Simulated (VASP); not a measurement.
A VASP calculation is set up with these files.

**KPOINTS**
```
Automatic mesh
0
Gamma
5 5 5
0 0 0
```

INCAR:
```
LMAXMIX = 4   # l cut-off of mixed one-centre charges
LREAL = .FALSE.   # projection in real space or not
LASPH = .TRUE.
ENCUT = 400   # plane-wave cut-off (eV)
PREC = Accurate
SIGMA = 0.05
LCHARG = .TRUE.
GGA = PE
LWAVE = .FALSE.
ISMEAR = 0   # Gaussian
ALGO = Normal
SYSTEM = GaAgS2
EDIFF = 1E-6
NELM = 100
```

POSCAR:
```
GaAgS2
1.0
 -2.8869868659   2.8869868659   5.2974299544
  2.8869868659  -2.8869868659   5.2974299544
  2.8869868659   2.8869868659  -5.2974299544
Ag Ga S
2 2 4
Cart
  0.0000000000   0.0000000000   0.0000000000
 -0.0000000000   2.8869868659   2.6487149772
  0.0000000000   0.0000000000   5.2974299544
  2.8869868659   0.0000000000   2.6487149772
  1.6536679920   1.4434934330   1.3243574886
  1.4434934329   4.1203057398  -1.3243574886
  1.2333188739   1.4434934329   6.6217874430
  1.4434934329  -1.2333188739   3.9730724658
```

POTCAR, in this order: Ag Ga_d S (PBE.64 set). Program: vasp_std.

**Question.** Translate this PBE calculation to Quantum ESPRESSO's pw.x.

**Answer.** One equivalent input (not run):
```
&CONTROL
  calculation = 'scf'
  pseudo_dir = './pseudo'
  outdir = './out'
  tprnfor = .true.
  tstress = .true.
/
&SYSTEM
  ibrav = 0
  nat = 8
  ntyp = 3
  ecutwfc = 82
  occupations = 'smearing'
  smearing = 'gaussian'
  degauss = 0.003675
  input_dft = 'pbe'
/
&ELECTRONS
  conv_thr = 7.3e-08
  electron_maxstep = 100
/
ATOMIC_SPECIES
  Ag 107.868 Ag.upf
  Ga 69.723 Ga.upf
  S 32.060 S.upf
CELL_PARAMETERS angstrom
    -2.8869869    2.8869869    5.2974300
     2.8869869   -2.8869869    5.2974300
     2.8869869    2.8869869   -5.2974300
ATOMIC_POSITIONS crystal
  Ag   0.0000000  0.0000000  0.0000000
  Ag   0.7500000  0.2500000  0.5000000
  Ga   0.5000000  0.5000000  0.0000000
  Ga   0.2500000  0.7500000  0.5000000
  S    0.3750000  0.4114003  0.5364003
  S    0.5885997  0.1250000  0.9635997
  S    0.8750000  0.8385997  0.4635997
  S    0.1614003  0.6250000  0.0364003
K_POINTS automatic
  5 5 5 0 0 0
```
The two are equivalent in intent, not identical: the potentials are each code's own (VASP's PAW set, PseudoDojo norm-conserving files in pw.x), so ENCUT and ecutwfc are chosen apart and not converted; conv_thr bounds pw.x's estimated SCF error, while EDIFF bounds the energy change between steps.

The structure comes from a measured GaAgS2 entry (I-42d) of the Crystallography Open Database, whose conditions weren't checked. It was relaxed first.
